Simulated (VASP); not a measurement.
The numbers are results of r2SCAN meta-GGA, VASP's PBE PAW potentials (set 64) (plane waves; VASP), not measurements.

VASP input:

### POSCAR
```
PtTe2
1
    2.0183031021    -3.4958031389     0.0000000000
    2.0183031021     3.4958031389    -0.0000000000
    0.0000000000     0.0000000000     5.1714383724
Te Pt
2 1
Direct
  0.3333330000   0.6666670000   0.2614532821
  0.6666670000   0.3333330000   0.7385467179
  0.0000000000   1.0000000000   1.0000000000
```

INCAR:
```
ALGO=Normal
EDIFF=1E-6
EDIFFG=-0.02
ENCUT=400
IBRION=2
ISIF=3
ISMEAR=1
LASPH=.True.
LCHARG=.False.
LMAXMIX=6
LMIXTAU=.True.
LREAL=.False.
LWAVE=.False.
METAGGA=R2SCAN
NELM=100
NSW=60
PREC=Accurate
SIGMA=0.1
SYSTEM=PtTe2
```

KPOINTS:
```
kpoints
0
Gamma
8 8 6
```

POTCAR, in this order: Te Pt (PBE.64 set). Program: vasp_std.

Output

### OSZICAR
```
...
DAV:   4    -0.103601538735E+03    0.14038E-01   -0.43273E-02  1689   0.121E+00    0.592E-01
DAV:   5    -0.103601983453E+03   -0.44472E-03   -0.79324E-03  1598   0.766E-01    0.381E-01
DAV:   6    -0.103599702902E+03    0.22806E-02   -0.67833E-03  1640   0.649E-01    0.157E-01
DAV:   7    -0.103601982362E+03   -0.22795E-02   -0.51420E-03  1612   0.591E-01    0.880E-02
DAV:   8    -0.103603244993E+03   -0.12626E-02   -0.81422E-04  1535   0.269E-01    0.205E-02
DAV:   9    -0.103603290725E+03   -0.45731E-04   -0.49728E-05  1614   0.821E-02    0.123E-02
DAV:  10    -0.103603301366E+03   -0.10642E-04   -0.28445E-06  1661   0.142E-02    0.765E-03
DAV:  11    -0.103603308877E+03   -0.75110E-05   -0.29017E-06  1399   0.181E-02    0.221E-03
DAV:  12    -0.103603310084E+03   -0.12065E-05   -0.29933E-07   750   0.549E-03    0.129E-03
DAV:  13    -0.103603308346E+03    0.17374E-05   -0.10511E-07   750   0.418E-03    0.113E-03
DAV:  14    -0.103603310528E+03   -0.21815E-05   -0.14547E-07   750   0.569E-03    0.664E-04
DAV:  15    -0.103603310031E+03    0.49644E-06   -0.15176E-08   750   0.146E-03
   2 F= -.10360331E+03 E0= -.10360317E+03  d E =0.146172E-01
       N       E                     dE             d eps       ncg     rms          rms(c)
DAV:   1    -0.103796161015E+03   -0.19285E+00   -0.30811E+00  1563   0.161E+01    0.283E+00
DAV:   2    -0.103669548502E+03    0.12661E+00   -0.10448E+00  1528   0.101E+01    0.189E+00
DAV:   3    -0.103635609657E+03    0.33939E-01   -0.10613E-01  1521   0.345E+00    0.592E-01
DAV:   4    -0.103630281424E+03    0.53282E-02   -0.25371E-02  1612   0.968E-01    0.192E-01
DAV:   5    -0.103630826160E+03   -0.54474E-03   -0.46027E-03  1556   0.657E-01    0.203E-01
DAV:   6    -0.103630534308E+03    0.29185E-03   -0.13754E-03  1633   0.289E-01    0.117E-01
DAV:   7    -0.103630691149E+03   -0.15684E-03   -0.10599E-03  1612   0.291E-01    0.335E-02
DAV:   8    -0.103631173554E+03   -0.48240E-03   -0.22143E-04  1535   0.145E-01    0.100E-02
DAV:   9    -0.103631168045E+03    0.55085E-05   -0.34578E-05  1654   0.593E-02    0.772E-03
DAV:  10    -0.103631182473E+03   -0.14427E-04   -0.97711E-06  1542   0.339E-02    0.174E-03
DAV:  11    -0.103631183298E+03   -0.82585E-06   -0.39308E-07   834   0.616E-03
   3 F= -.10363118E+03 E0= -.10363117E+03  d E =-.132561E-01
       N       E                     dE             d eps       ncg     rms          rms(c)
DAV:   1    -0.103636566999E+03   -0.53845E-02   -0.18232E-01  1528   0.313E+00    0.444E-01
DAV:   2    -0.103634486096E+03    0.20809E-02   -0.17242E-02  1570   0.132E+00    0.245E-01
DAV:   3    -0.103634184860E+03    0.30124E-03   -0.15026E-03  1731   0.398E-01    0.894E-02
DAV:   4    -0.103634094501E+03    0.90358E-04   -0.62934E-04  1654   0.157E-01    0.461E-02
DAV:   5    -0.103634145009E+03   -0.50507E-04   -0.62748E-05  1731   0.675E-02    0.403E-02
DAV:   6    -0.103634108098E+03    0.36910E-04   -0.38343E-05  1647   0.522E-02    0.151E-02
DAV:   7    -0.103634146308E+03   -0.38210E-04   -0.26702E-05  1612   0.435E-02    0.106E-02
DAV:   8    -0.103634148417E+03   -0.21094E-05   -0.16325E-06  1151   0.116E-02    0.180E-03
DAV:   9    -0.103634147436E+03    0.98153E-06   -0.37996E-07   750   0.683E-03
   4 F= -.10363415E+03 E0= -.10363404E+03  d E =-.296414E-02
       N       E                     dE             d eps       ncg     rms          rms(c)
DAV:   1    -0.103661268030E+03   -0.27120E-01   -0.16287E+00  1535   0.934E+00    0.135E+00
DAV:   2    -0.103642821257E+03    0.18447E-01   -0.14706E-01  1563   0.389E+00    0.718E-01
DAV:   3    -0.103640391998E+03    0.24293E-02   -0.12641E-02  1759   0.115E+00    0.264E-01
DAV:   4    -0.103639564485E+03    0.82751E-03   -0.52643E-03  1654   0.454E-01    0.143E-01
DAV:   5    -0.103640014617E+03   -0.45013E-03   -0.53595E-04  1738   0.191E-01    0.119E-01
DAV:   6    -0.103639689640E+03    0.32498E-03   -0.35036E-04  1654   0.159E-01    0.430E-02
DAV:   7    -0.103640047916E+03   -0.35828E-03   -0.22504E-04  1612   0.126E-01    0.315E-02
DAV:   8    -0.103640061458E+03   -0.13542E-04   -0.13616E-05  1549   0.334E-02    0.570E-03
DAV:   9    -0.103640059001E+03    0.24570E-05   -0.25081E-06  1352   0.187E-02    0.428E-03
DAV:  10    -0.103640062726E+03   -0.37249E-05   -0.20663E-06  1179   0.161E-02    0.147E-03
DAV:  11    -0.103640062203E+03    0.52272E-06   -0.47942E-07   841   0.785E-03
   5 F= -.10364006E+03 E0= -.10363973E+03  d E =-.887891E-02
       N       E                     dE             d eps       ncg     rms          rms(c)
DAV:   1    -0.103726192266E+03   -0.86130E-01   -0.64192E+00  1542   0.184E+01    0.277E+00
DAV:   2    -0.103653312795E+03    0.72879E-01   -0.55921E-01  1570   0.761E+00    0.143E+00
DAV:   3    -0.103644750484E+03    0.85623E-02   -0.45141E-02  1780   0.214E+00    0.554E-01
DAV:   4    -0.103641390834E+03    0.33596E-02   -0.19717E-02  1633   0.871E-01    0.299E-01
DAV:   5    -0.103643174803E+03   -0.17840E-02   -0.21810E-03  1787   0.394E-01    0.247E-01
DAV:   6    -0.103641971053E+03    0.12038E-02   -0.12671E-03  1612   0.317E-01    0.881E-02
DAV:   7    -0.103643297274E+03   -0.13262E-02   -0.87553E-04  1570   0.260E-01    0.672E-02
DAV:   8    -0.103643375122E+03   -0.77848E-04   -0.65611E-05  1598   0.763E-02    0.124E-02
DAV:   9    -0.103643368989E+03    0.61332E-05   -0.10664E-05  1654   0.383E-02    0.102E-02
DAV:  10    -0.103643378176E+03   -0.91864E-05   -0.10376E-05  1507   0.360E-02    0.291E-03
DAV:  11    -0.103643380330E+03   -0.21542E-05   -0.26062E-06  1324   0.190E-02    0.501E-04
DAV:  12    -0.103643381472E+03   -0.11424E-05   -0.14716E-07   778   0.467E-03    0.556E-04
DAV:  13    -0.103643380945E+03    0.52703E-06   -0.41006E-08   750   0.271E-03
   6 F= -.10364338E+03 E0= -.10364325E+03  d E =-.121976E-01
       N       E                     dE             d eps       ncg     rms          rms(c)
DAV:   1    -0.103730821020E+03   -0.87440E-01   -0.19225E+00  1500   0.123E+01    0.208E+00
DAV:   2    -0.103654657745E+03    0.76163E-01   -0.51063E-01  1528   0.765E+00    0.143E+00
DAV:   3    -0.103640103688E+03    0.14554E-01   -0.47833E-02  1626   0.226E+00    0.521E-01
DAV:   4    -0.103637078849E+03    0.30248E-02   -0.12610E-02  1598   0.640E-01    0.168E-01
DAV:   5    -0.103637640173E+03   -0.56132E-03   -0.20897E-03  1598   0.425E-01    0.169E-01
DAV:   6    -0.103637072576E+03    0.56760E-03   -0.11185E-03  1598   0.270E-01    0.789E-02
DAV:   7    -0.103637434790E+03   -0.36221E-03   -0.11535E-03  1570   0.292E-01    0.316E-02
DAV:   8    -0.103637823129E+03   -0.38834E-03   -0.21030E-04  1514   0.142E-01    0.823E-03
DAV:   9    -0.103637830569E+03   -0.74399E-05   -0.94548E-06  1782   0.330E-02    0.616E-03
DAV:  10    -0.103637832872E+03   -0.23026E-05   -0.16538E-06  1135   0.907E-03    0.141E-03
DAV:  11    -0.103637832223E+03    0.64874E-06   -0.26196E-07   757   0.470E-03
   7 F= -.10363783E+03 E0= -.10363783E+03  d E =0.554872E-02
       N       E                     dE             d eps       ncg     rms          rms(c)
DAV:   1    -0.103702662495E+03   -0.64830E-01   -0.12052E+00  1500   0.981E+00    0.162E+00
DAV:   2    -0.103655325847E+03    0.47337E-01   -0.34479E-01  1528   0.607E+00    0.113E+00
DAV:   3    -0.103645155155E+03    0.10171E-01   -0.31388E-02  1612   0.188E+00    0.351E-01
DAV:   4    -0.103643193816E+03    0.19613E-02   -0.95601E-03  1626   0.570E-01    0.110E-01
DAV:   5    -0.103643688882E+03   -0.49507E-03   -0.13749E-03  1577   0.354E-01    0.130E-01
DAV:   6    -0.103643446141E+03    0.24274E-03   -0.43034E-04  1612   0.164E-01    0.730E-02
DAV:   7    -0.103643660436E+03   -0.21430E-03   -0.41693E-04  1612   0.182E-01    0.160E-02
DAV:   8    -0.103643777345E+03   -0.11691E-03   -0.60926E-05  1514   0.791E-02    0.530E-03
DAV:   9    -0.103643781114E+03   -0.37694E-05   -0.73314E-06  1668   0.268E-02    0.468E-03
DAV:  10    -0.103643781464E+03   -0.34929E-06   -0.19772E-06  1164   0.150E-02
   8 F= -.10364378E+03 E0= -.10364367E+03  d E =-.400519E-03
```

File OUTCAR:
```
------------------------ aborting loop because EDIFF is reached ----------------------------------------
  FORCE on cell =-STRESS in cart. coord.  units (eV):
  Direction    XX          YY          ZZ          XY          YZ          ZX
  --------------------------------------------------------------------------------------
  Total        0.0280261      0.0280261     -0.0015824      0.0000000      0.0000000      0.0000000
  in kB        0.5784409      0.5784408     -0.0326600      0.0000000      0.0000000      0.0000000
  external PRESSURE =       0.3747406 kB  Pullay stress =       0.0000000 kB
  volume of cell :       77.63
      direct lattice vectors                 reciprocal lattice vectors
     2.025520433 -3.508303919 -0.000000000     0.246850139 -0.142519010 -0.000000000
     2.025520433  3.508303919 -0.000000000     0.246850139  0.142519010  0.000000000
     0.000000000 -0.000000000  5.461982796     0.000000000  0.000000000  0.183083696
 POSITION                                       TOTAL-FORCE (eV/Angst)
 -----------------------------------------------------------------------------------
      2.02552      1.16944      1.36063        -0.000000     -0.000000      0.012857
      2.02552     -1.16944      4.10136         0.000000      0.000000     -0.012857
      0.00000     -0.00000      0.00000         0.000000     -0.000000     -0.000000
 -----------------------------------------------------------------------------------
    total drift:                                0.000000     -0.000000      0.000000
  FREE ENERGIE OF THE ION-ELECTRON SYSTEM (eV)
  ---------------------------------------------------
  free  energy   TOTEN  =      -103.6437814638 eV

  energy  without entropy=     -103.6434498476  energy(sigma->0) =     -103.64367093

 reached required accuracy - stopping structural energy minimisation
```
(Selected blocks of OUTCAR.)

### CONTCAR
```
PtTe2
   1.00000000000000
     2.0255204330371184   -3.5083039189077656   -0.0000000000000000
     2.0255204330371184    3.5083039189077656   -0.0000000000000000
     0.0000000000000000   -0.0000000000000001    5.4619827961790897
  Te              Pt
     2     1
Direct
     0.3333330000000032    0.6666669999999968    0.2491086888619018
     0.6666669999999968    0.3333330000000032    0.7508913111380981
     0.0000000000000000    0.0000000000000000    0.0000000000000000
```

Energy and stress use the plane-wave basis of the starting cell.

The compound is PtTe2 in the 1T layered structure. This run relaxes it. Symmetry was kept, so distortions that lower it aren't found. The start is the result of an earlier pass.
